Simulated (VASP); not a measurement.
All values below come from PBE GGA, VASP's PBE PAW potentials (set 64) (plane waves; VASP).

Input for VASP

### INCAR
```
# general
SYSTEM =Pb(210) slab
PREC   =Normal
ENCUT  =400
LREAL  =F   # projection in real space or not
LASPH  =T   # aspherical one-centre terms

# electronic loop
EDIFF  =1E-5   # SCF stop (eV)
NELM   =100
NELMIN =4
ALGO   =Normal
LMAXMIX=4   # l cut-off of mixed one-centre charges

# smearing
ISMEAR =1   # Methfessel-Paxton
SIGMA  =0.1   # width (eV)

# functional
GGA    =PE   # PBE

# ions
IBRION =2   # conjugate gradients
NSW    =50   # most ionic steps
ISIF   =2
EDIFFG =-0.03   # ionic stop

# output
LWAVE  =T
LCHARG =F

# other
LDIPOL =T
IDIPOL =3
DIPOL  =0.5 0.5 0.5
```

**POSCAR**
```
Pb(210) slab
1
    6.1594032691    -0.0000000000    -0.0000000000
    4.1062688460     4.5909481217     0.0000000000
    0.0000000000     0.0000000000    26.4852734295
Pb
10
Direct
  0.1500000000   0.1500000000   0.3089330000
  0.4500000000   0.4500000000   0.3513920000
  0.7500000000   0.7500000000   0.3938520000
  0.0500000000   0.0500000000   0.4363110000
  0.3500000000   0.3500000000   0.4787700000
  0.6500000000   0.6500000000   0.5212300000
  0.9500000000   0.9500000000   0.5636890000
  0.2500000000   0.2500000000   0.6061480000
  0.5500000000   0.5500000000   0.6486080000
  0.8500000000   0.8500000000   0.6910670000
```

File KPOINTS:
```
Automatic mesh
0
Gamma
6 6 1
0 0 0
```

POTCAR, in this order: Pb_d (PBE.64 set). Program: vasp_std.

What VASP printed:

File OUTCAR:
```
 ion  position               nearest neighbor table
   1  0.150  0.150  0.309-   2 3.56   2 3.56   2 3.56   4 3.56   3 3.56   3 3.56
   2  0.450  0.450  0.351-   1 3.56   1 3.56   1 3.56   5 3.56   4 3.56   4 3.56   3 3.56   3 3.56
                             3 3.56
   3  0.750  0.750  0.394-   5 3.56   5 3.56   4 3.56   4 3.56   4 3.56   6 3.56   1 3.56   1 3.56
                             2 3.56   2 3.56   2 3.56
   4  0.050  0.050  0.436-   5 3.56   3 3.56   3 3.56   5 3.56   5 3.56   3 3.56   7 3.56   1 3.56
                             6 3.56   2 3.56   6 3.56   2 3.56
   5  0.350  0.350  0.479-   3 3.56   3 3.56   4 3.56   4 3.56   4 3.56   2 3.56   8 3.56   7 3.56
                             7 3.56   6 3.56   6 3.56   6 3.56
   6  0.650  0.650  0.521-   8 3.56   8 3.56   7 3.56   7 3.56   7 3.56   3 3.56   9 3.56   4 3.56
                             4 3.56   5 3.56   5 3.56   5 3.56
   7  0.950  0.950  0.564-   6 3.56   8 3.56   8 3.56   6 3.56   6 3.56   8 3.56   4 3.56  10 3.56
                             5 3.56   9 3.56   5 3.56   9 3.56
   8  0.250  0.250  0.606-   6 3.56   6 3.56   7 3.56   7 3.56   7 3.56   5 3.56  10 3.56  10 3.56
                             9 3.56   9 3.56   9 3.56
   9  0.550  0.550  0.649-  10 3.56  10 3.56  10 3.56   6 3.56   7 3.56   7 3.56   8 3.56   8 3.56
                             8 3.56
  10  0.850  0.850  0.691-   9 3.56   9 3.56   9 3.56   7 3.56   8 3.56   8 3.56
  LATTYP: Found a base centered orthorhombic cell.
 ALAT       =     5.0291316960
 B/A-ratio  =     2.2360679824
 C/A-ratio  =     5.2663710220
 Subroutine PRICEL returns:
 Original cell was already a primitive cell.
...
```

**OSZICAR**
```
...
DAV:   6    -0.343045736860E+02    0.12736E-04   -0.33518E-04  2516   0.505E-01    0.625E-02
DAV:   7    -0.343046003670E+02   -0.26681E-04   -0.59934E-04  2632   0.302E-01    0.130E-02
DAV:   8    -0.343046244098E+02   -0.24043E-04   -0.18337E-04  2520   0.116E-01    0.124E-02
DAV:   9    -0.343046398442E+02   -0.15434E-04   -0.15960E-05  1484   0.636E-02    0.235E-03
DAV:  10    -0.343046500663E+02   -0.10222E-04   -0.53205E-06  1492   0.209E-02    0.199E-03
DAV:  11    -0.343046604529E+02   -0.10387E-04   -0.31973E-06  1468   0.108E-02    0.138E-03
DAV:  12    -0.343046741331E+02   -0.13680E-04   -0.26221E-06  1500   0.117E-02    0.964E-04
DAV:  13    -0.343046809612E+02   -0.68281E-05   -0.11062E-06  1484   0.589E-03
   3 F= -.34304681E+02 E0= -.34304039E+02  d E =-.181780E+00
       N       E                     dE             d eps       ncg     rms          rms(c)
DAV:   1    -0.329471378313E+02    0.13575E+01   -0.91693E+02  3136   0.124E+02    0.153E+00
DAV:   2    -0.342378843067E+02   -0.12907E+01   -0.13337E+01  2804   0.226E+01    0.683E-01
DAV:   3    -0.342571692803E+02   -0.19285E-01   -0.34366E-01  3368   0.444E+00    0.471E-01
DAV:   4    -0.342572312763E+02   -0.61996E-04   -0.31453E-02  3200   0.137E+00    0.288E-01
DAV:   5    -0.342569015695E+02    0.32971E-03   -0.26450E-03  2932   0.992E-01    0.132E-01
DAV:   6    -0.342569550027E+02   -0.53433E-04   -0.27995E-03  3128   0.518E-01    0.272E-02
DAV:   7    -0.342570616979E+02   -0.10670E-03   -0.79204E-04  3208   0.220E-01    0.211E-02
DAV:   8    -0.342571119325E+02   -0.50235E-04   -0.16804E-04  2372   0.155E-01    0.105E-02
DAV:   9    -0.342571321008E+02   -0.20168E-04   -0.12461E-05  1572   0.382E-02    0.632E-03
DAV:  10    -0.342571582601E+02   -0.26159E-04   -0.63621E-06  1552   0.212E-02    0.257E-03
DAV:  11    -0.342571760038E+02   -0.17744E-04   -0.30762E-06  1496   0.166E-02    0.181E-03
DAV:  12    -0.342571997712E+02   -0.23767E-04   -0.52807E-06  1532   0.127E-02    0.116E-03
DAV:  13    -0.342572114581E+02   -0.11687E-04   -0.23304E-06  1524   0.719E-03    0.110E-03
DAV:  14    -0.342572189442E+02   -0.74861E-05   -0.17748E-06  1508   0.691E-03
   4 F= -.34257219E+02 E0= -.34259248E+02  d E =-.134318E+00
       N       E                     dE             d eps       ncg     rms          rms(c)
DAV:   1    -0.332575872341E+02    0.99962E+00   -0.36030E+02  2732   0.676E+01    0.131E+00
DAV:   2    -0.343259641568E+02   -0.10684E+01   -0.10977E+01  3092   0.188E+01    0.583E-01
DAV:   3    -0.343409316005E+02   -0.14967E-01   -0.19369E-01  3336   0.357E+00    0.393E-01
DAV:   4    -0.343415911535E+02   -0.65955E-03   -0.14871E-02  3004   0.107E+00    0.285E-01
DAV:   5    -0.343416152892E+02   -0.24136E-04   -0.12357E-03  3172   0.527E-01    0.162E-01
DAV:   6    -0.343417322008E+02   -0.11691E-03   -0.14289E-03  3088   0.536E-01    0.257E-02
DAV:   7    -0.343417876454E+02   -0.55445E-04   -0.64628E-04  2948   0.242E-01    0.199E-02
DAV:   8    -0.343417923944E+02   -0.47490E-05   -0.13143E-05  1552   0.828E-02
   5 F= -.34341792E+02 E0= -.34342405E+02  d E =-.218891E+00
       N       E                     dE             d eps       ncg     rms          rms(c)
DAV:   1    -0.343191350258E+02    0.22653E-01   -0.91643E+00  2428   0.934E+00    0.329E-01
DAV:   2    -0.343446138247E+02   -0.25479E-01   -0.27545E-01  3120   0.335E+00    0.157E-01
DAV:   3    -0.343442299610E+02    0.38386E-03   -0.28442E-03  3144   0.745E-01    0.999E-02
DAV:   4    -0.343440902791E+02    0.13968E-03   -0.79981E-04  2988   0.246E-01    0.547E-02
DAV:   5    -0.343440877622E+02    0.25169E-05   -0.13878E-04  2544   0.102E-01    0.366E-02
DAV:   6    -0.343440848659E+02    0.28963E-05   -0.24776E-05  1764   0.851E-02
   6 F= -.34344085E+02 E0= -.34345047E+02  d E =-.221184E+00
       N       E                     dE             d eps       ncg     rms          rms(c)
DAV:   1    -0.343433523182E+02    0.73544E-03   -0.37947E-01  2428   0.189E+00    0.479E-02
DAV:   2    -0.343440781757E+02   -0.72586E-03   -0.76317E-03  3104   0.520E-01    0.216E-02
DAV:   3    -0.343440711193E+02    0.70564E-05   -0.10465E-04  3264   0.139E-01    0.138E-02
DAV:   4    -0.343440664119E+02    0.47075E-05   -0.12978E-05  1312   0.497E-02
   7 F= -.34344066E+02 E0= -.34344955E+02  d E =-.221165E+00
       N       E                     dE             d eps       ncg     rms          rms(c)
DAV:   1    -0.343356573174E+02    0.84138E-02   -0.70433E+00  2472   0.823E+00    0.254E-01
DAV:   2    -0.343525784675E+02   -0.16921E-01   -0.18278E-01  3152   0.283E+00    0.132E-01
DAV:   3    -0.343524318662E+02    0.14660E-03   -0.22827E-03  3056   0.557E-01    0.871E-02
DAV:   4    -0.343523476133E+02    0.84253E-04   -0.34769E-04  2876   0.133E-01    0.562E-02
DAV:   5    -0.343523247737E+02    0.22840E-04   -0.52957E-05  2172   0.701E-02    0.350E-02
DAV:   6    -0.343523216020E+02    0.31717E-05   -0.89029E-05  2424   0.114E-01
   8 F= -.34352322E+02 E0= -.34353365E+02  d E =-.825519E-02
       N       E                     dE             d eps       ncg     rms          rms(c)
DAV:   1    -0.341290912526E+02    0.22323E+00   -0.63077E+01  2472   0.254E+01    0.848E-01
DAV:   2    -0.343676172042E+02   -0.23853E+00   -0.24932E+00  3156   0.881E+00    0.403E-01
DAV:   3    -0.343669627648E+02    0.65444E-03   -0.24475E-02  3408   0.172E+00    0.274E-01
DAV:   4    -0.343663138498E+02    0.64892E-03   -0.28359E-03  3020   0.375E-01    0.186E-01
DAV:   5    -0.343661341574E+02    0.17969E-03   -0.48424E-04  2668   0.212E-01    0.120E-01
DAV:   6    -0.343660562170E+02    0.77940E-04   -0.46002E-04  2508   0.268E-01    0.451E-02
DAV:   7    -0.343660899067E+02   -0.33690E-04   -0.30999E-04  2640   0.192E-01    0.146E-02
DAV:   8    -0.343660912457E+02   -0.13390E-05   -0.99236E-05  2128   0.114E-01
   9 F= -.34366091E+02 E0= -.34367462E+02  d E =-.220248E-01
       N       E                     dE             d eps       ncg     rms          rms(c)
DAV:   1    -0.343550097373E+02    0.11080E-01   -0.54264E+00  2480   0.722E+00    0.212E-01
DAV:   2    -0.343671237758E+02   -0.12114E-01   -0.13071E-01  3164   0.237E+00    0.108E-01
DAV:   3    -0.343670512221E+02    0.72554E-04   -0.17281E-03  3360   0.448E-01    0.708E-02
DAV:   4    -0.343669985018E+02    0.52720E-04   -0.22441E-04  2720   0.106E-01    0.451E-02
DAV:   5    -0.343669863451E+02    0.12157E-04   -0.37517E-05  2020   0.574E-02    0.266E-02
DAV:   6    -0.343669915511E+02   -0.52061E-05   -0.65178E-05  2392   0.952E-02
  10 F= -.34366992E+02 E0= -.34368406E+02  d E =-.229251E-01
       N       E                     dE             d eps       ncg     rms          rms(c)
DAV:   1    -0.343598992157E+02    0.70871E-02   -0.46125E+00  2428   0.663E+00    0.188E-01
DAV:   2    -0.343697003010E+02   -0.98011E-02   -0.10575E-01  3156   0.218E+00    0.941E-02
DAV:   3    -0.343696742526E+02    0.26048E-04   -0.16682E-03  3124   0.517E-01    0.602E-02
DAV:   4    -0.343696405156E+02    0.33737E-04   -0.17474E-04  3084   0.968E-02    0.419E-02
DAV:   5    -0.343696324205E+02    0.80951E-05   -0.42951E-05  2040   0.540E-02
  11 F= -.34369632E+02 E0= -.34370894E+02  d E =-.264087E-02
       N       E                     dE             d eps       ncg     rms          rms(c)
DAV:   1    -0.343546341565E+02    0.15006E-01   -0.74355E+00  2428   0.844E+00    0.246E-01
DAV:   2    -0.343720444347E+02   -0.17410E-01   -0.18738E-01  3156   0.286E+00    0.135E-01
DAV:   3    -0.343719053259E+02    0.13911E-03   -0.24459E-03  2840   0.594E-01    0.892E-02
DAV:   4    -0.343718222944E+02    0.83032E-04   -0.34928E-04  2956   0.137E-01    0.594E-02
DAV:   5    -0.343718014043E+02    0.20890E-04   -0.70826E-05  2224   0.697E-02    0.382E-02
DAV:   6    -0.343717959825E+02    0.54218E-05   -0.52914E-05  2320   0.110E-01
  12 F= -.34371796E+02 E0= -.34372818E+02  d E =-.480443E-02
```

File OUTCAR:
```
------------------------ aborting loop because EDIFF is reached ----------------------------------------
  FORCE on cell =-STRESS in cart. coord.  units (eV):
  Direction    XX          YY          ZZ          XY          YZ          ZX
  --------------------------------------------------------------------------------------
  Total       -1.9847265     -1.2392248     -0.3436668     -0.4167481      0.0802533      0.1794521
  in kB       -4.2458608     -2.6510334     -0.7351953     -0.8915356      0.1716834      0.3838960
  external PRESSURE =      -2.5440298 kB  Pullay stress =       0.0000000 kB
  volume of cell :      748.94
      direct lattice vectors                 reciprocal lattice vectors
     6.159403269  0.000000000  0.000000000     0.162353390 -0.145213287  0.000000000
     4.106268846  4.590948122  0.000000000     0.000000000  0.217819930  0.000000000
     0.000000000  0.000000000 26.485273430     0.000000000  0.000000000  0.037756831
 POSITION                                       TOTAL-FORCE (eV/Angst)
 -----------------------------------------------------------------------------------
      1.45629      0.65127      8.44869        -0.011028     -0.004932      0.009848
      4.65256      2.08069      9.26737        -0.002260     -0.001011      0.011567
      7.69138      3.43969     10.35685        -0.016000     -0.007155      0.015469
      0.50759      0.22700     11.52314         0.011971      0.005354      0.011199
      3.63204      1.62430     12.61146        -0.004299     -0.001923     -0.001518
      6.63363      2.96665     13.87381         0.004299      0.001923      0.001518
      9.75808      4.36395     14.96214        -0.011971     -0.005354     -0.011199
      2.57429      1.15126     16.12843         0.016000      0.007155     -0.015469
      5.61312      2.51026     17.21791         0.002260      0.001011     -0.011567
      8.80938      3.93967     18.03659         0.011028      0.004932     -0.009848
 -----------------------------------------------------------------------------------
    total drift:                                0.000000      0.000000     -0.000000
  FREE ENERGIE OF THE ION-ELECTRON SYSTEM (eV)
  ---------------------------------------------------
  free  energy   TOTEN  =       -34.3717959825 eV

  energy  without entropy=      -34.3748607843  energy(sigma->0) =      -34.37281758

 reached required accuracy - stopping structural energy minimisation
```
(Selected blocks of OUTCAR.)

File CONTCAR:
```
Pb(210) slab
   1.00000000000000
     6.1594032691000002    0.0000000000000000    0.0000000000000000
     4.1062688459999999    4.5909481217000003    0.0000000000000000
     0.0000000000000000    0.0000000000000000   26.4852734295000012
  Pb
    10
Direct
     0.1418603501507336    0.1418603501507336    0.3189956283838552
     0.4532148638665501    0.4532148638665501    0.3499063857827570
     0.7492332492223402    0.7492332492223402    0.3910417184973041
     0.0494454794777575    0.0494454794777575    0.4350770828229297
     0.3538048550031522    0.3538048550031522    0.4761687306480045
     0.6461951449968478    0.6461951449968478    0.5238312693519955
     0.9505545205222425    0.9505545205222425    0.5649229171770702
     0.2507667507776598    0.2507667507776598    0.6089582815026959
     0.5467851361334499    0.5467851361334499    0.6500936142172430
     0.8581396498492663    0.8581396498492663    0.6810043716161448
```

The cell is a thin slab with vacuum, built from Pb (fcc): (210) face.
